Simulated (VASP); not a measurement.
Input:

```
CELL_PARAMETERS angstrom
     -2.87379     2.87379     2.87379
      2.87379    -2.87379     2.87379
      2.87379     2.87379    -2.87379
ATOMIC_POSITIONS crystal
  Rb 0.00000 0.00000 0.00000
```

Method: r2SCAN meta-GGA, VASP's PBE PAW potentials (set 64) (plane waves; VASP). Numerical set-up: 480 eV cut-off, 8×8×8 Γ-centred mesh, first-order Methfessel-Paxton smearing of 0.10 eV, potentials Rb_sv.

Energy and stress use the plane-wave basis of the starting cell.

Task: The ions, cell shape and volume at an external pressure of 10.0 GPa are relaxed. Which structure does the run end with?

Result: 
```
CELL_PARAMETERS angstrom
     -2.15054     2.15054     2.15054
      2.15054    -2.15054     2.15054
      2.15054     2.15054    -2.15054
ATOMIC_POSITIONS crystal
  Rb 0.00000 0.00000 0.00000
```
Space group Im-3m (229), at a tolerance of 0.03 Å.

Task: How do energy and volume change from the first to the last step?

Result: The energy (σ→0) changes by +921.0 meV/atom and the volume by -58.1 %, in 6 ionic steps.

The crystal is elemental Rb, held in the bcc structure, although rubidium is fcc at this pressure in experiment. This run relaxes it under an external pressure of 10 GPa. Symmetry was kept, so distortions that lower it aren't found.
